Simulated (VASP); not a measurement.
# Fe in VASP: notebook

Fe is run at these levels: PBE; tasks: single point.

Everything below comes from runs of VASP 6.6.1. Logs are shortened: lines on timing, memory, paths and dates and some standing lists are left out, and cuts for length are marked.

## Step 1: The cell of the first run

The cell holds a slab with vacuum, 1 atom: a = 2.394 Å, b = 2.394 Å, c = 14.000 Å, α = 90.00°, β = 90.00°, γ = 90.00°.

## Step 2: Single point, PBE

Contents of INCAR:

```
SYSTEM = Fe
ALGO     = Normal         ! electronic algorithm
EDIFF    = 1E-6           ! SCF threshold, eV
ENCUT    = 520            ! plane-wave cutoff, eV
GGA      = PE             ! functional
ISIF     = 2              ! what is computed and relaxed
ISMEAR   = -1             ! smearing method
LASPH    = .TRUE.         ! aspherical terms in the spheres
LCHARG   = .FALSE.        ! write CHGCAR
LREAL    = .FALSE.        ! projectors in reciprocal space
LWAVE    = .FALSE.        ! write WAVECAR
NBANDS   = 10             ! bands
NELM     = 100            ! most SCF steps
PREC     = Accurate       ! precision mode
SIGMA    = 0.05           ! smearing width, eV
```

Contents of KPOINTS:

```
k-points
0
G
  24 24 1
  0 0 0
```

Contents of POSCAR:

```
Fe
1.0
    2.3940000000      0.0000000000      0.0000000000
    0.0000000000      2.3940000000      0.0000000000
    0.0000000000      0.0000000000     14.0000000000
Fe
1
Direct
    0.0000000000      0.0000000000      0.5000000000
```

Potentials or basis: VASP PAW PBE potentials, release 64 (Fe).

Run with:

```bash
cat potpaw_PBE.64/Fe/POTCAR > POTCAR
mpirun -np 1 vasp_std > vasp.out
```

OUTCAR:

```text
SYSTEM = Fe
   EDIFF = 1E-6
   ENCUT = 520
   GGA = PE
   ISIF = 2
   ISMEAR = -1
   LASPH = .TRUE.
   LREAL = .FALSE.
   NELM = 100
   PREC = Accurate

 ion  position               nearest neighbor table
   1  0.000  0.000  0.500-

  LATTYP: Found a simple tetragonal cell.
 ALAT       =     2.3940000000
 C/A-ratio  =     5.8479532164

  Lattice vectors:

 A1 = (   2.3940000000,   0.0000000000,   0.0000000000)
 A2 = (   0.0000000000,   2.3940000000,   0.0000000000)
 A3 = (   0.0000000000,   0.0000000000,  14.0000000000)

Analysis of symmetry for initial positions (statically):
=====================================================================
 Subroutine PRICEL returns:
 Original cell was already a primitive cell.

 Routine SETGRP: Setting up the symmetry group for a
 simple tetragonal supercell.

 Subroutine GETGRP returns: Found 16 space group operations
 (whereof 16 operations were pure point group operations)
 out of a pool of 16 trial point group operations.

The static configuration has the point symmetry D_4h.

Analysis of symmetry for dynamics (positions and initial velocities):
=====================================================================
 Subroutine PRICEL returns:
 Original cell was already a primitive cell.

 Routine SETGRP: Setting up the symmetry group for a
 simple tetragonal supercell.

 Subroutine GETGRP returns: Found 16 space group operations
 (whereof 16 operations were pure point group operations)
 out of a pool of 16 trial point group operations.

The dynamic configuration has the point symmetry D_4h.

 Subroutine INISYM returns: Found 16 space group operations
 (whereof 16 operations are pure point group operations),
 and found     1 'primitive' translations

----------------------------------------------------------------------------------------

                                     Primitive cell

  volume of cell :      80.2373

  direct lattice vectors                    reciprocal lattice vectors
     2.394000000  0.000000000  0.000000000     0.417710944  0.000000000  0.000000000
     0.000000000  2.394000000  0.000000000     0.000000000  0.417710944  0.000000000
     0.000000000  0.000000000 14.000000000     0.000000000  0.000000000  0.071428571

  length of vectors
     2.394000000  2.394000000 14.000000000     0.417710944  0.417710944  0.071428571

  position of ions in fractional coordinates (direct lattice)
[... 75 lines left out ...]
   ENCUT  =  520.0 eV  38.22 Ry    6.18 a.u.   4.45  4.45 26.03*2*pi/ulx,y,z
   NELM   =    100;   NELMIN=  2; NELMDL= -5     # of ELM steps
   EDIFF  = 0.1E-05   stopping-criterion for ELM
   LREAL  =      F    real-space projection
   EDIFFG = 0.1E-04   stopping-criterion for IOM
   NSW    =      0    number of steps for IOM
   IBRION =     -1    ionic relax: 0-MD 1-quasi-New 2-CG
   NFREE  =      0    steps in history (QN), initial steepest desc. (CG)
   ISIF   =      2    stress and relaxation
   ISYM   =      2    0-nonsym 1-usesym 2-fastsym
   POTIM  = 0.5000    time-step for ionic-motion
   TEBEG  =    0.0;   TEEND  =   0.0 temperature during run
   PSTRESS=    0.0 pullay stress
   NELECT =       8.0000    total number of electrons
   NUPDOWN=      -1.0000    fix difference up-down
   EMIN   =  10.00;   EMAX   =-10.00  energy-range for DOS
   EFERMI =   0.00;   METHOD = LEGACY
   ISMEAR =    -1;   SIGMA  =   0.05  broadening in eV -4-tet -1-fermi 0-gaus
   EFERMI_NEDOS =   21; number of points for ismear=-14 and -15
   IALGO  =     38    algorithm
   IMIX   =      4    mixing-type and parameters
     AMIX     =   0.40;   BMIX     =  1.00
     AMIX_MAG =   1.60;   BMIX_MAG =  1.00
  volume/ion in A,a.u.               =      80.24       541.47
  Fermi-wavevector in a.u.,A,eV,Ry     =   0.759124  1.434536  7.840619  0.576269
  Thomas-Fermi vector in A             =   1.857848
   LORBIT       =      0    0 simple, 1 ext, 2 COOP (PROOUT), +10 PAW based schemes
   GGA     = PE    functional components
   LHFCALC =     F    Hartree Fock is set to
   AEXX    =    0.0000 exact exchange contribution
   IVDW    =     0    specifies the selected vdW correction
   LEPSILON=     F    determine dielectric tensor
   LRPA    =     F    only Hartree local field effects (RPA)
 non-spin polarized calculation
  energy-cutoff  :      520.00
  volume of cell :       80.24
 maximum number of plane-waves:      2201
 NGX is ok and might be reduce to    18
   NGX =  9   NGY =  9   NGZ = 53

 number of electron       8.0000005 magnetization

 Free energy of the ion-electron system (eV)
  ---------------------------------------------------
  ext. energy  EPLUGINS =         0.00000000
  ---------------------------------------------------
  free energy    TOTEN  =        -5.61721997 eV

  energy without entropy =       -5.58337201  energy(sigma->0) =       -5.60029599

 E-fermi :  -3.4917     XC(G=0):  -3.2760

 val. band max:       -3.4992645129   @ k =   0.3333   0.3333   0.0000
 cond. band min:      -3.4872692907   @ k =   0.3333   0.1667   0.0000
 fundamental gap:      0.0119952221
 Fermi energy:        -3.4916564437

 k-point     1 :       0.0000    0.0000    0.0000
  band No.  band energies     occupation
      1      -8.4533      2.00000
      2      -6.2220      2.00000
      3      -4.6824      2.00000
      4      -3.0507      0.00030
      5      -3.0507      0.00030
      6      -2.6550      0.00000
      7      -2.6264      0.00000
      8       1.2066      0.00000
      9       2.2004      0.00000
     10       2.7998      0.00000
[... 287 lines left out ...]
 k-point    24 :       0.4583    0.0417    0.0000
  band No.  band energies     occupation
      1      -5.8471      2.00000
      2      -5.3565      2.00000
      3      -3.9342      1.99971
      4      -3.5702      1.65570
      5      -2.9155      0.00002
      6      -2.0552      0.00000
      7       2.5972      0.00000
      8       3.4029      0.00000
      9       6.4259      0.00000
     10       6.6198      0.00000

 [... further k-points ...]
[... 5 lines left out ...]
  --------------------------------------------------------------------------------------
  -------------------------------------------------------------------------------------
  Total       -3.8660930     -3.8660930      0.0002498      0.0000000      0.0000000     -0.0000000
  in kB      -77.1980896    -77.1980896      0.0049876      0.0000000      0.0000000     -0.0000000
  external PRESSURE =     -51.4637306 kB  Pullay stress =       0.0000000 kB

 VOLUME and BASIS-vectors are now :
 -----------------------------------------------------------------------------
  energy-cutoff  :      520.00
  volume of cell :       80.24
      direct lattice vectors                 reciprocal lattice vectors
     2.394000000  0.000000000  0.000000000     0.417710944  0.000000000  0.000000000
     0.000000000  2.394000000  0.000000000     0.000000000  0.417710944  0.000000000
     0.000000000  0.000000000 14.000000000     0.000000000  0.000000000  0.071428571

 POSITION                                       TOTAL-FORCE (eV/Angst)
 -----------------------------------------------------------------------------------
      0.00000      0.00000      7.00000         0.000000      0.000000      0.000000
 -----------------------------------------------------------------------------------
    total drift:                                0.000000      0.000000      0.000000

  FREE ENERGIE OF THE ION-ELECTRON SYSTEM (eV)
  ---------------------------------------------------
  free  energy   TOTEN  =        -5.6172199670 eV

  energy  without entropy=       -5.5833720078  energy(sigma->0) =       -5.60029599
```

OSZICAR:

```text
N       E                     dE             d eps       ncg     rms          rms(c)
DAV:   1     0.354690994641E+02    0.35469E+02   -0.28921E+03  1820   0.612E+02
DAV:   2    -0.563761578196E+01   -0.41107E+02   -0.37604E+02  1922   0.131E+02
DAV:   3    -0.651354596443E+01   -0.87593E+00   -0.87069E+00  2074   0.244E+01
[... 12 lines left out ...]
DAV:  16    -0.561716050179E+01   -0.94536E-04   -0.16085E-05  1938   0.320E-02    0.439E-03
DAV:  17    -0.561721262908E+01   -0.52127E-04   -0.96689E-06  1874   0.150E-02    0.124E-03
DAV:  18    -0.561721833884E+01   -0.57098E-05   -0.37266E-07  1978   0.363E-03    0.422E-04
DAV:  19    -0.561721983056E+01   -0.14917E-05   -0.10496E-07  1884   0.115E-03    0.120E-04
DAV:  20    -0.561721996703E+01   -0.13647E-06   -0.58245E-09  1888   0.376E-04
   1 F= -.56172200E+01 E0= -.56002960E+01  d E =-.338480E-01
```

It took 84 s on 1 thread of AMD EPYC 7R13 (Zen 3), shared host; peak memory 0.19 GiB.

What came out:

```yaml
Free_energy: -5.6172 eV
Band_gap_on_the_k_mesh: zero (band 4 reaches -3.05 eV, above the bottom of band 5 at -3.87 eV)
```

Levels at points of the mesh, in eV from the Fermi level:
| k point | band 1 | band 2 | band 3 | band 4 | band 5 | band 6 | band 7 | band 8 |
| --- | --- | --- | --- | --- | --- | --- | --- | --- |
| (0.00, 0.00, 0.00) | -4.96 | -2.73 | -1.19 | 0.44 | 0.44 | 0.84 | 0.87 | 4.70 |
| (0.50, 0.00, 0.00) | -2.39 | -1.90 | -0.32 | -0.07 | 0.62 | 1.54 | 5.73 | 7.19 |
| (0.50, 0.50, 0.00) | -3.21 | -1.16 | -1.16 | 0.34 | 1.69 | 7.89 | 7.89 | 12.59 |

Caveat: the run has no spin polarisation. Spin polarisation is off, so any magnetic state and its effect on volume and gap are missing.

## Step 3: Single point, PBE, collinear spin, ferromagnetic start

This run uses another cell than the first one, of 109.12 Å³/atom, 1.360 times its volume.

Contents of INCAR:

```
SYSTEM = Fe
  PREC = Accurate
  ENCUT = 520
  EDIFF = 1E-6
  ISMEAR = -1
  SIGMA = 0.05
  LREAL = .False.
  LASPH = .True.
  NELM = 150
  ALGO = Normal
  ISIF = 2
  LWAVE = .False.
  LCHARG = .False.
  ISPIN = 2
  MAGMOM = 0.84
  LORBIT = 11
  LMAXMIX = 4
  GGA = PE
  NBANDS = 14
```

Contents of KPOINTS:

```
Automatic mesh
0
Gamma
  24 24 1
  0 0 0
```

Contents of POSCAR:

```
Fe
1.0
    2.7918597700      0.0000000000      0.0000000000
    0.0000000000      2.7918597700      0.0000000000
    0.0000000000      0.0000000000     14.0000000000
Fe
1
Direct
    0.0000000000      0.0000000000      0.5000000000
```

Potentials or basis: VASP PAW PBE potentials, release 64 (Fe).

Run with:

```bash
cat potpaw_PBE.64/Fe/POTCAR > POTCAR
mpirun -np 1 vasp_std > vasp.out
```

OUTCAR:

```text
SYSTEM = Fe
   PREC = Accurate
   ENCUT = 520
   EDIFF = 1E-6
   ISMEAR = -1
   LREAL = .False.
   LASPH = .True.
   NELM = 150
   ISIF = 2
   ISPIN = 2
   LORBIT = 11
   GGA = PE

 ion  position               nearest neighbor table
   1  0.000  0.000  0.500-

  LATTYP: Found a simple tetragonal cell.
 ALAT       =     2.7918597700
 C/A-ratio  =     5.0145785080

  Lattice vectors:

[... 1017 lines left out ...]
     14       8.0797      0.00000

 [... further k-points ...]
[... 5 lines left out ...]
  --------------------------------------------------------------------------------------
  -------------------------------------------------------------------------------------
  Total       -3.0658365     -3.0658365      0.0022788      0.0000000      0.0000000     -0.0000000
  in kB      -45.0136614    -45.0136614      0.0334579      0.0000000      0.0000000     -0.0000000
  external PRESSURE =     -29.9979550 kB  Pullay stress =       0.0000000 kB

 VOLUME and BASIS-vectors are now :
 -----------------------------------------------------------------------------
  energy-cutoff  :      520.00
  volume of cell :      109.12
      direct lattice vectors                 reciprocal lattice vectors
     2.791859770  0.000000000  0.000000000     0.358184179  0.000000000  0.000000000
     0.000000000  2.791859770  0.000000000     0.000000000  0.358184179  0.000000000
     0.000000000  0.000000000 14.000000000     0.000000000  0.000000000  0.071428571

 POSITION                                       TOTAL-FORCE (eV/Angst)
 -----------------------------------------------------------------------------------
      0.00000      0.00000      7.00000         0.000000      0.000000      0.000000
 -----------------------------------------------------------------------------------
    total drift:                               -0.000000     -0.000000      0.000000

  FREE ENERGIE OF THE ION-ELECTRON SYSTEM (eV)
  ---------------------------------------------------
  free  energy   TOTEN  =        -5.7082345224 eV

  energy  without entropy=       -5.6892719942  energy(sigma->0) =       -5.69875326

 total charge

# of ion       s       p       d       tot
------------------------------------------
    1        0.408   0.140   6.059   6.607

 magnetization (x)

# of ion       s       p       d       tot
------------------------------------------
    1        0.031   0.001   3.116   3.147
```

Wall time 8.7 min (1 thread of AMD EPYC 7R13 (Zen 3), shared host); peak memory 0.38 GiB.

Results:

- Free energy: -5.7082 eV
- Net moment: 3.23 μB per cell
- Site moments: Fe +3.15 μB
- Valence electrons inside the program's atomic spheres: Fe 6.61

Levels at points of the mesh, in eV from the Fermi level:
Spin up:
```tsv
k point	band 2	band 3	band 4	band 5	band 6	band 7	band 8	band 9	band 10	band 11
(0.00, 0.00, 0.00)	-3.12	-3.05	-2.09	-2.09	-1.76	0.47	3.60	4.72	5.20	8.25
(0.50, 0.00, 0.00)	-3.04	-2.53	-2.27	-2.02	0.70	1.95	4.71	6.94	8.28	8.42
(0.50, 0.50, 0.00)	-2.78	-2.78	-2.64	-1.00	4.71	4.71	7.15	8.82	8.98	11.17
```
Spin down:
```csv
k point,band 1,band 2,band 3,band 4,band 5,band 6,band 7
"(0.00, 0.00, 0.00)",-4.04,-0.88,0.18,0.81,0.82,0.82,1.74
"(0.50, 0.00, 0.00)",-1.12,-0.59,0.82,0.83,0.92,1.05,3.61
"(0.50, 0.50, 0.00)",-0.86,-0.13,-0.13,1.14,1.75,5.11,5.11
```
